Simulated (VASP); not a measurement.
Wanted: the native input for a VASP 6.6.1 run.

```
Task                   : relaxation of cell and atoms
Functional             : PBE
Dispersion             : D3(BJ)
Potentials or basis    : VASP PAW PBE potentials, release 64 (Mo_sv, S, Se)
Cutoff                 : 600 eV
k mesh                 : 12 × 12 × 1
Occupations            : gaussian, width 0.03 eV
Spin                   : collinear spin, ferromagnetic start
Starting moments       : [1.0, 0.0, 0.0] μB
Further INCAR settings : ALGO = Normal; EDIFF = 1e-06; AMIX = 0.2; BMIX = 0.0001; IBRION = 2; EDIFFG = -0.01; NSW = 90; ISIF = 3
```

The structure of MoSeS lies in POSCAR:

```
MoSeS
1.0
    3.4394182400      0.0000000000      0.0000000000
   -1.7197091200      2.9786235700      0.0000000000
    0.0000000000      0.0000000000     21.2290008000
Mo S Se
1 1 1
Direct
    0.0000000000      0.0000000000      0.5000000000
    0.3333333300      0.6666666700      0.5760516400
    0.3333333300      0.6666666700      0.4239483600
```

The cell was built by a generator and needn't be a form met in nature.

The input as run:

INCAR

```
SYSTEM = MoSeS
PREC = Accurate ; ENCUT = 600
EDIFF = 1E-6 ; ISMEAR = 0
SIGMA = 0.03 ; LREAL = .FALSE.
LASPH = .TRUE. ; NELM = 150
ALGO = Normal ; ISIF = 3
LWAVE = .FALSE. ; LCHARG = .FALSE.
ISPIN = 2 ; MAGMOM = 1 0 0
LORBIT = 11 ; LMAXMIX = 4
GGA = PE ; IVDW = 12
IBRION = 2 ; NSW = 90
EDIFFG = -0.01 ; AMIX = 0.2
BMIX = 1E-4 ; AMIX_MAG = 0.8
BMIX_MAG = 1E-4 ; LATTICE_CONSTRAINTS = .TRUE. .TRUE. .FALSE.
KPAR = 2
```

KPOINTS

```
Automatic mesh
0
G
  12 12 1
  0 0 0
```

Potentials or basis: VASP PAW PBE potentials, release 64 (Mo_sv, S, Se).

Launch:

```console
$ cat potpaw_PBE.64/Mo_sv/POTCAR potpaw_PBE.64/S/POTCAR potpaw_PBE.64/Se/POTCAR > POTCAR
$ mpirun -np 2 vasp_std > vasp.out
```

Results of the run:

| Quantity | Value |
| --- | --- |
| Relaxed volume | 63.48 Å³/atom |
| Relaxed cell | a = 3.219 Å, b = 3.219 Å, c = 21.229 Å, α = 90.00°, β = 90.00°, γ = 120.00° |
| Space group after relaxing (to 0.05 Å) | P3m1 (No. 156) |
| Energy gained by relaxing | 168.3 meV/atom |
| Ionic steps | 9 |
| Largest force after relaxing | 0.009 eV/Å |
| Band gap on the k mesh | 1.67 eV, direct |
| Net moment | 0.00 μB per cell |
| Valence electrons inside the program's atomic spheres | Mo 12.43; S 3.70; Se 3.88 |
| Dispersion energy per atom | -0.333 eV |

Wall time 17 min on 2 MPI ranks on Intel(R) Xeon(R) Platinum 8259CL CPU @ 2.50GHz (Skylake/Cascade Lake) (shared host), peak memory 0.6 GiB a rank.
